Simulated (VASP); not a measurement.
Calculation: HSEsol screened hybrid, VASP's PBE PAW potentials (set 64) (plane waves; VASP).

VASP input:

**KPOINTS**
```
kpoints
0
Gamma
6 6 6
```

**POSCAR**
```
AgCl
1
    0.0000000000     2.8032341589     2.8032341589
    2.8032341589     0.0000000000     2.8032341589
    2.8032341589     2.8032341589     0.0000000000
Ag Cl
1 1
Direct
  0.0000000000   0.0000000000   0.0000000000
  0.5000000000   0.5000000000   0.5000000000
```

KPOINTS_OPT:
```
named points and PBE's band edges
8
Reciprocal
  0.000000   0.000000   0.000000 1 ! GAMMA
  0.500000   0.000000   0.500000 1 ! X
  0.500000   0.500000   0.500000 1 ! L
  0.500000   0.250000   0.750000 1 ! W
  0.375000   0.375000   0.750000 1 ! K
  0.625000   0.250000   0.625000 1 ! U
  0.464290   0.464290   0.464290 1 ! near an edge
  0.035710   0.000000   0.035710 1 ! near an edge
```

INCAR:
```
LREAL = .FALSE.
NELM = 60
LHFCALC = .TRUE.
ISYM = 3
LMAXMIX = 4   # l cut-off of mixed one-centre charges
PRECFOCK = Fast
AEXX = 0.25
ENCUT = 520   # plane-wave cut-off (eV)
SIGMA = 0.05   # width (eV)
PREC = Accurate
LWAVE = .FALSE.
ALGO = Normal   # blocked Davidson
ISMEAR = 0   # Gaussian
LCHARG = .FALSE.
GGA = PS   # PBEsol
LASPH = .TRUE.   # aspherical one-centre terms
HFSCREEN = 0.2   # 1/Angstrom
EDIFF = 1E-6
SYSTEM = AgCl
ISIF = 2   # forces and stress, cell fixed
```

POTCAR, in this order: Ag Cl (PBE.64 set). Program: vasp_std. Read from the step before: WAVECAR.

Output

### OSZICAR
```
       N       E                     dE             d eps       ncg     rms          rms(c)
DAV:   1    -0.709885607762E+01   -0.70989E+01   -0.34296E-01   431   0.739E+00    0.681E-01
DAV:   2    -0.710157338589E+01   -0.27173E-02   -0.47661E-02   441   0.296E+00    0.637E-01
DAV:   3    -0.710166565672E+01   -0.92271E-04   -0.38229E-03   466   0.872E-01    0.417E-01
DAV:   4    -0.710175757148E+01   -0.91915E-04   -0.43782E-04   426   0.184E-01    0.235E-01
DAV:   5    -0.710175066692E+01    0.69046E-05   -0.81114E-06   436   0.569E-02    0.137E-01
DAV:   6    -0.710174960284E+01    0.10641E-05   -0.81507E-06   426   0.293E-02    0.820E-02
DAV:   7    -0.710174980527E+01   -0.20242E-06   -0.16997E-06   226   0.129E-02
   1 F= -.71017498E+01 E0= -.71017498E+01  d E =-.400501E-14
       N       E                     dE             ncg
```

OUTCAR:
```
------------------------ aborting loop because EDIFF is reached ----------------------------------------
  FORCE on cell =-STRESS in cart. coord.  units (eV):
  Direction    XX          YY          ZZ          XY          YZ          ZX
  --------------------------------------------------------------------------------------
  Total       -0.8715778     -0.8715778     -0.8715778      0.0000000      0.0000000      0.0000000
  in kB      -31.6963022    -31.6963022    -31.6963022      0.0000000      0.0000000      0.0000000
  external PRESSURE =     -31.6963022 kB  Pullay stress =       0.0000000 kB
  volume of cell :       44.06
      direct lattice vectors                 reciprocal lattice vectors
     0.000000000  2.803234159  2.803234159    -0.178365406  0.178365406  0.178365406
     2.803234159  0.000000000  2.803234159     0.178365406 -0.178365406  0.178365406
     2.803234159  2.803234159  0.000000000     0.178365406  0.178365406 -0.178365406
  FREE ENERGIE OF THE ION-ELECTRON SYSTEM (eV)
  ---------------------------------------------------
  free  energy   TOTEN  =        -7.1017498053 eV

  energy  without entropy=       -7.1017498053  energy(sigma->0) =       -7.10174981

  exchange ACFDT corr.  =         0.00000000  see jH, gK, PRB 81, 115126
```
(Selected blocks of OUTCAR.)

**OUTCAR**
```
 val. band max:        2.2896613006   @ k =   0.5000   0.0000   0.0000

 cond. band min:       4.5398798774   @ k =   0.0000   0.0000   0.0000


 Fermi energy:         2.5460152144

 k-point     1 :       0.0000    0.0000    0.0000
  band No.  band energies     occupation
      1     -13.7653      2.00000
      2      -0.4696      2.00000
      3      -0.4696      2.00000
      4      -0.4696      2.00000
      5      -0.4684      2.00000
      6      -0.4684      2.00000
      7       0.1901      2.00000
      8       0.1901      2.00000
      9       0.1901      2.00000
     10       4.5399      0.00000
     11      14.6752      0.00000
     12      14.6752      0.00000
     13      14.6752      0.00000

 k-point     2 :       0.1667    0.0000    0.0000
  band No.  band energies     occupation
      1     -13.6613      2.00000
      2      -1.1675      2.00000
      3      -1.1675      2.00000
      4      -1.1541      2.00000
      5      -0.3870      2.00000
      6      -0.3870      2.00000
      7       0.0533      2.00000
      8       1.0082      2.00000
      9       1.0082      2.00000
     10       5.6611      0.00000
     11      12.6465      0.00000
     12      13.9845      0.00000
     13      13.9845      0.00000

 k-point     3 :       0.3333    0.0000    0.0000
  band No.  band energies     occupation
      1     -13.4408      2.00000
      2      -2.3756      2.00000
      3      -1.8063      2.00000
      4      -1.8063      2.00000
      5      -0.2165      2.00000
      6      -0.2165      2.00000
      7       0.1880      2.00000
      8       1.9117      2.00000
      9       1.9117      2.00000
     10       7.3345      0.00000
     11      10.8604      0.00000
     12      12.2449      0.00000
     13      12.2449      0.00000

 k-point     4 :       0.5000    0.0000    0.0000
  band No.  band energies     occupation
      1     -13.3234      2.00000
      2      -2.8883      2.00000
      3      -2.0342      2.00000
...
```

The compound is AgCl in the rock salt structure. Its cell was relaxed with PBE and held fixed here, so it isn't HSEsol's equilibrium cell: the negative pressure shows that HSEsol would shrink it.
